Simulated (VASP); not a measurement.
Level of theory: HSEsol screened hybrid, VASP's PBE PAW potentials (set 64) (plane waves; VASP).

The input files of a VASP run:

INCAR:
```
# general
SYSTEM  =TlBr
PREC    =Accurate
ENCUT   =520   # plane-wave cut-off (eV)
LREAL   =.False.
LASPH   =.True.   # aspherical one-centre terms
ISYM    =3

# electronic loop
EDIFF   =1E-6
NELM    =60   # most electronic steps
ALGO    =Normal   # blocked Davidson
LMAXMIX =4   # l cut-off of mixed one-centre charges

# smearing
ISMEAR  =0   # Gaussian
SIGMA   =0.05   # width (eV)

# functional
GGA     =PS   # PBEsol
LHFCALC =.True.
AEXX    =0.25
HFSCREEN=0.2
PRECFOCK=Fast

# ions
ISIF    =2   # forces and stress, cell fixed

# output
LWAVE   =.False.
LCHARG  =.False.
```

File KPOINTS:
```
kpoints
0
G
  6 6 6
0 0 0
```

**POSCAR**
```
TlBr
3.9223960
  1.0000000220   0.0000000000   0.0000000000
  0.0000000000   1.0000000220   0.0000000000
  0.0000000000   0.0000000000   1.0000000220
Tl Br
1 1
Direct
  0.0000000000   0.0000000000   0.0000000000
  0.5000000000   0.5000000000   0.5000000000
```

POTCAR, in this order: Tl_d Br (PBE.64 set). Program: vasp_std. Read from the step before: WAVECAR.

### Question
What will the output report for the number of irreducible k-points (NKPTS), largest plane-wave count, number of space-group operations, FFT grid (NGX, NGY, NGZ)?

### Answer

```json
{
 "number of irreducible k-points (NKPTS)": "20",
 "largest_plane_wave_count": "1647",
 "number_of_space_group_operations": "48",
 "FFT grid (NGX, NGY, NGZ)": "30 × 30 × 30"
}
```

The compound is TlBr in the CsCl type structure. This cell is one point of a volume scan, at 0.91 of the reference volume. The cell's shape comes from a PBE relaxation.
